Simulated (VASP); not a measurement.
Method: PBE GGA, VASP's PBE PAW potentials (set 64) (plane waves; VASP).

VASP input:

File POSCAR:
```
Al16Cl
1
    5.7074358814     0.0000000000     0.0000000000
    2.8537174425     4.9427846712     0.0000000000
    0.0000000000     0.0000000000    20.9409509635
Al Cl
16 1
Direct
  0.0000000000   0.0000000000   0.3330980000
  0.5000000000   0.0000000000   0.3330980000
  0.0000000000   0.5000000000   0.3330980000
  0.5000000000   0.5000000000   0.3330980000
  0.1666670000   0.1666670000   0.4443660000
  0.6666670000   0.1666670000   0.4443660000
  0.1666670000   0.6666670000   0.4443660000
  0.6666670000   0.6666670000   0.4443660000
 -0.1666670000   0.3333330000   0.5556340000
  0.3333330000   0.3333330000   0.5556340000
 -0.1666670000   0.8333330000   0.5556340000
  0.3333330000   0.8333330000   0.5556340000
  0.0000000000   0.0000000000   0.6669020000
  0.5000000000   0.0000000000   0.6669020000
  0.0000000000   0.5000000000   0.6669020000
  0.5000000000   0.5000000000   0.6669020000
  0.2500000000   0.0000000000   0.7464880000
```

File KPOINTS:
```
Automatic mesh
0
Gamma
5 5 1
0 0 0
```

**INCAR**
```
SYSTEM = Al16Cl
PREC = Normal; ENCUT = 400; LREAL = .FALSE.
LASPH = .TRUE.
EDIFF = 1E-5; NELM = 100; NELMIN = 4
ALGO = Normal
ISMEAR = 1; SIGMA = 0.1
GGA = PE
IBRION = 2; NSW = 50; ISIF = 2
EDIFFG = -0.03
LWAVE = .TRUE.; LCHARG = .FALSE.
DIPOL = 0.5 0.5 0.5
LDIPOL = .TRUE.; IDIPOL = 3
```

POTCAR, in this order: Al Cl (PBE.64 set). Program: vasp_std.

What VASP printed:

**OSZICAR**
```
...
DAV:   1    -0.606671196715E+02    0.24046E-02   -0.72800E-01   648   0.329E+00    0.405E-01
DAV:   2    -0.606721309001E+02   -0.50112E-02   -0.59149E-02   888   0.954E-01    0.164E-01
DAV:   3    -0.606720213454E+02    0.10955E-03   -0.21612E-03   832   0.233E-01    0.150E-01
DAV:   4    -0.606719648487E+02    0.56497E-04   -0.19069E-03   756   0.175E-01    0.121E-01
DAV:   5    -0.606718486878E+02    0.11616E-03   -0.46495E-04   928   0.915E-02    0.844E-02
DAV:   6    -0.606718525854E+02   -0.38976E-05   -0.20245E-04   920   0.549E-02    0.388E-02
DAV:   7    -0.606718665477E+02   -0.13962E-04   -0.35633E-05   572   0.251E-02    0.120E-02
DAV:   8    -0.606718690709E+02   -0.25232E-05   -0.79232E-06   384   0.127E-02
   7 F= -.60671869E+02 E0= -.60671369E+02  d E =-.132740E+00
       N       E                     dE             d eps       ncg     rms          rms(c)
DAV:   1    -0.606956105065E+02   -0.23744E-01   -0.37642E+00   648   0.770E+00    0.946E-01
DAV:   2    -0.607212448614E+02   -0.25634E-01   -0.32850E-01   884   0.226E+00    0.345E-01
DAV:   3    -0.607279981763E+02   -0.67533E-02   -0.88248E-02   784   0.118E+00    0.338E-01
DAV:   4    -0.607186222510E+02    0.93759E-02   -0.47720E-02   776   0.863E-01    0.239E-01
DAV:   5    -0.607186579264E+02   -0.35675E-04   -0.42504E-03   880   0.278E-01    0.213E-01
DAV:   6    -0.607186379047E+02    0.20022E-04   -0.47531E-04   844   0.901E-02    0.124E-01
DAV:   7    -0.607186235871E+02    0.14318E-04   -0.23179E-04   776   0.620E-02    0.295E-02
DAV:   8    -0.607186390221E+02   -0.15435E-04   -0.83595E-05   732   0.355E-02    0.237E-02
DAV:   9    -0.607186419177E+02   -0.28956E-05   -0.60351E-06   384   0.124E-02
   8 F= -.60718642E+02 E0= -.60717874E+02  d E =-.467728E-01
       N       E                     dE             d eps       ncg     rms          rms(c)
DAV:   1    -0.606719121168E+02    0.46727E-01   -0.11999E+01   648   0.137E+01    0.163E+00
DAV:   2    -0.607570827093E+02   -0.85171E-01   -0.10353E+00   896   0.400E+00    0.652E-01
DAV:   3    -0.607868752986E+02   -0.29793E-01   -0.38517E-01   796   0.242E+00    0.665E-01
DAV:   4    -0.607459097010E+02    0.40966E-01   -0.19581E-01   760   0.172E+00    0.441E-01
DAV:   5    -0.607461097826E+02   -0.20008E-03   -0.18246E-02   896   0.562E-01    0.386E-01
DAV:   6    -0.607461774472E+02   -0.67665E-04   -0.18077E-03   820   0.172E-01    0.202E-01
DAV:   7    -0.607461430056E+02    0.34442E-04   -0.54804E-04   888   0.969E-02    0.894E-02
DAV:   8    -0.607461914546E+02   -0.48449E-04   -0.26877E-04   856   0.616E-02    0.208E-02
DAV:   9    -0.607461916873E+02   -0.23264E-06   -0.18377E-05   492   0.220E-02
   9 F= -.60746192E+02 E0= -.60745268E+02  d E =-.743226E-01
       N       E                     dE             d eps       ncg     rms          rms(c)
DAV:   1    -0.607543006180E+02   -0.81092E-02   -0.28156E+00   648   0.685E+00    0.770E-01
DAV:   2    -0.607742441334E+02   -0.19944E-01   -0.24035E-01   952   0.192E+00    0.317E-01
DAV:   3    -0.607820795590E+02   -0.78354E-02   -0.10127E-01   804   0.123E+00    0.337E-01
DAV:   4    -0.607715159050E+02    0.10564E-01   -0.55838E-02   804   0.892E-01    0.236E-01
DAV:   5    -0.607715682452E+02   -0.52340E-04   -0.44308E-03   852   0.280E-01    0.207E-01
DAV:   6    -0.607716145695E+02   -0.46324E-04   -0.40800E-04   844   0.888E-02    0.137E-01
DAV:   7    -0.607715995497E+02    0.15020E-04   -0.14618E-04   804   0.500E-02    0.558E-02
DAV:   8    -0.607716027644E+02   -0.32146E-05   -0.73321E-05   680   0.337E-02
  10 F= -.60771603E+02 E0= -.60770921E+02  d E =-.254111E-01
       N       E                     dE             d eps       ncg     rms          rms(c)
DAV:   1    -0.607673991527E+02    0.42004E-02   -0.15607E+00   648   0.510E+00    0.596E-01
DAV:   2    -0.607785076886E+02   -0.11109E-01   -0.13296E-01   936   0.143E+00    0.231E-01
DAV:   3    -0.607830825190E+02   -0.45748E-02   -0.56909E-02   800   0.922E-01    0.249E-01
DAV:   4    -0.607771083908E+02    0.59741E-02   -0.33002E-02   796   0.682E-01    0.174E-01
DAV:   5    -0.607771288518E+02   -0.20461E-04   -0.25396E-03   852   0.214E-01    0.151E-01
DAV:   6    -0.607771544604E+02   -0.25609E-04   -0.25748E-04   876   0.698E-02    0.970E-02
DAV:   7    -0.607771482723E+02    0.61881E-05   -0.75192E-05   768   0.358E-02
  11 F= -.60777148E+02 E0= -.60776672E+02  d E =-.309566E-01
       N       E                     dE             d eps       ncg     rms          rms(c)
DAV:   1    -0.607813762192E+02   -0.42218E-02   -0.59186E-01   656   0.303E+00    0.474E-01
DAV:   2    -0.607855899540E+02   -0.42137E-02   -0.51499E-02   796   0.959E-01    0.158E-01
DAV:   3    -0.607913599182E+02   -0.57700E-02   -0.65773E-02   732   0.932E-01    0.206E-01
DAV:   4    -0.607846987246E+02    0.66612E-02   -0.36391E-02   840   0.712E-01    0.948E-02
DAV:   5    -0.607847302823E+02   -0.31558E-04   -0.15542E-03   840   0.170E-01    0.873E-02
DAV:   6    -0.607847251362E+02    0.51461E-05   -0.14993E-04   936   0.521E-02    0.631E-02
DAV:   7    -0.607846902165E+02    0.34920E-04   -0.12096E-04   700   0.412E-02    0.327E-02
DAV:   8    -0.607846929473E+02   -0.27309E-05   -0.57767E-05   684   0.258E-02
  12 F= -.60784693E+02 E0= -.60784512E+02  d E =-.754468E-02
       N       E                     dE             d eps       ncg     rms          rms(c)
DAV:   1    -0.607847426340E+02   -0.52418E-04   -0.21807E-01   656   0.184E+00    0.284E-01
DAV:   2    -0.607861759717E+02   -0.14333E-02   -0.18350E-02   788   0.566E-01    0.968E-02
DAV:   3    -0.607876751827E+02   -0.14992E-02   -0.16460E-02   760   0.470E-01    0.111E-01
DAV:   4    -0.607860081249E+02    0.16671E-02   -0.10451E-02   772   0.380E-01    0.589E-02
DAV:   5    -0.607859854921E+02    0.22633E-04   -0.49892E-04   852   0.975E-02    0.505E-02
DAV:   6    -0.607859828528E+02    0.26393E-05   -0.68524E-05   848   0.348E-02
  13 F= -.60785983E+02 E0= -.60785961E+02  d E =-.883458E-02
       N       E                     dE             d eps       ncg     rms          rms(c)
DAV:   1    -0.607889663740E+02   -0.29809E-02   -0.11833E-01   648   0.153E+00    0.160E-01
DAV:   2    -0.607895368804E+02   -0.57051E-03   -0.79471E-03   848   0.395E-01    0.747E-02
DAV:   3    -0.607902142612E+02   -0.67738E-03   -0.13555E-02   760   0.424E-01    0.828E-02
DAV:   4    -0.607891598590E+02    0.10544E-02   -0.51664E-03   876   0.272E-01    0.364E-02
DAV:   5    -0.607891838241E+02   -0.23965E-04   -0.29734E-04   884   0.742E-02    0.330E-02
DAV:   6    -0.607891874608E+02   -0.36366E-05   -0.21030E-05   528   0.220E-02
  14 F= -.60789187E+02 E0= -.60789296E+02  d E =-.320461E-02
       N       E                     dE             d eps       ncg     rms          rms(c)
DAV:   1    -0.607894213939E+02   -0.23757E-03   -0.17240E-02   660   0.584E-01    0.518E-02
DAV:   2    -0.607894714985E+02   -0.50105E-04   -0.89863E-04   888   0.135E-01    0.255E-02
DAV:   3    -0.607895489046E+02   -0.77406E-04   -0.10335E-03   800   0.118E-01    0.262E-02
DAV:   4    -0.607894514298E+02    0.97475E-04   -0.53474E-04   604   0.871E-02    0.136E-02
DAV:   5    -0.607894529024E+02   -0.14726E-05   -0.33318E-05   628   0.265E-02
  15 F= -.60789453E+02 E0= -.60789600E+02  d E =-.347005E-02
       N       E                     dE             d eps       ncg     rms          rms(c)
DAV:   1    -0.607902683676E+02   -0.81694E-03   -0.44044E-02   660   0.919E-01    0.966E-02
DAV:   2    -0.607903276413E+02   -0.59274E-04   -0.18911E-03   840   0.207E-01    0.317E-02
DAV:   3    -0.607904106413E+02   -0.83000E-04   -0.87292E-04   792   0.114E-01    0.317E-02
DAV:   4    -0.607903278974E+02    0.82744E-04   -0.71320E-04   700   0.100E-01    0.222E-02
DAV:   5    -0.607903198015E+02    0.80959E-05   -0.57036E-05   684   0.367E-02
  16 F= -.60790320E+02 E0= -.60790414E+02  d E =-.866899E-03
```

### OUTCAR
```
------------------------ aborting loop because EDIFF is reached ----------------------------------------
  FORCE on cell =-STRESS in cart. coord.  units (eV):
  Direction    XX          YY          ZZ          XY          YZ          ZX
  --------------------------------------------------------------------------------------
  Total       -7.1395704     -5.9669470     -0.1514481      0.0000006     -0.0800814      0.0000000
  in kB      -19.3630396    -16.1827987     -0.4107384      0.0000016     -0.2171866      0.0000000
  external PRESSURE =     -11.9855255 kB  Pullay stress =       0.0000000 kB
  volume of cell :      590.76
      direct lattice vectors                 reciprocal lattice vectors
     5.707435881  0.000000000  0.000000000     0.175210028 -0.101157535  0.000000000
     2.853717442  4.942784671  0.000000000     0.000000000  0.202315105  0.000000000
     0.000000000  0.000000000 20.940950964     0.000000000  0.000000000  0.047753323
 POSITION                                       TOTAL-FORCE (eV/Angst)
 -----------------------------------------------------------------------------------
      2.85958      4.93947      6.83424         0.002819      0.003483     -0.008350
      5.70158      4.93947      6.83424        -0.002819      0.003483     -0.008350
      1.42686      2.46544      6.88573         0.000000     -0.002089     -0.001937
      4.28058      2.47487      6.88274        -0.000000      0.001998      0.008630
      1.42686      0.81905      9.19318         0.000000     -0.003942      0.006534
      4.28058      0.83168      9.21948         0.000000     -0.002790      0.014429
      2.85838      3.31058      9.26314        -0.002551     -0.000187      0.007318
      5.70278      3.31058      9.26314         0.002551     -0.000187      0.007318
      5.70518      1.60448     11.59267        -0.001805      0.012209     -0.010316
      2.85597      1.60448     11.59267         0.001805      0.012209     -0.010316
      7.13429      4.11604     11.59387         0.000000     -0.004262      0.001336
      4.28057      4.11915     11.69865        -0.000000      0.004700     -0.002618
      8.54774      4.93624     14.16497         0.012666     -0.010667      0.007688
      5.72085      4.93624     14.16497        -0.012666     -0.010667      0.007688
      7.13429      2.54396     13.87282        -0.000000      0.009735     -0.001620
      4.28058      2.39428     13.92657         0.000000     -0.012028     -0.013689
      1.42686      0.08183     16.17670         0.000000     -0.000998     -0.003745
 -----------------------------------------------------------------------------------
    total drift:                               -0.000011      0.000033      0.005751
  FREE ENERGIE OF THE ION-ELECTRON SYSTEM (eV)
  ---------------------------------------------------
  free  energy   TOTEN  =       -60.7903198015 eV

  energy  without entropy=      -60.7906016995  energy(sigma->0) =      -60.79041377

 reached required accuracy - stopping structural energy minimisation
```
(Selected blocks of OUTCAR.)

File CONTCAR:
```
Al16Cl
   1.00000000000000
     5.7074358814000004    0.0000000000000000    0.0000000000000000
     2.8537174424999998    4.9427846712000001    0.0000000000000000
     0.0000000000000000    0.0000000000000000   20.9409509635000006
  Al              Cl
    16     1
Direct
     0.0013612903453860    0.9993303155966671    0.3263575550642880
     0.4993083940579467    0.9993303155966671    0.3263575550642880
     0.0006017788212148    0.4987964423575698    0.3288167008128531
     0.4996487046185510    0.5007025907628976    0.3286739055001773
     0.1671474818097331    0.1657060363805242    0.4390051290781886
     0.6658701313938702    0.1682607372122502    0.4402606715829487
     0.1659269566541340    0.6697803676952174    0.4423457164040850
     0.6642936756506388    0.6697803676952174    0.4423457164040850
     0.8372988610517293    0.3246112611491547    0.5535885193066411
     0.3380888777991254    0.3246112611491547    0.5535885193066411
     0.8336310017167955    0.8327369965664185    0.5536458529509887
     0.3333168324963234    0.8333653350073628    0.5586495916369069
     0.9983125451236826    0.9986753532263523    0.6764241573579252
     0.5030121016499657    0.9986753532263523    0.6764241573579252
     0.9926595435932285    0.5146809128135434    0.6624731850487333
     0.5078000420579755    0.4843999158840488    0.6650400600522347
     0.2417217811596988    0.0165564376806023    0.7724910070710891
```

The cell is a thin slab with vacuum, built from Al (fcc): (111) face, Cl adsorbed.
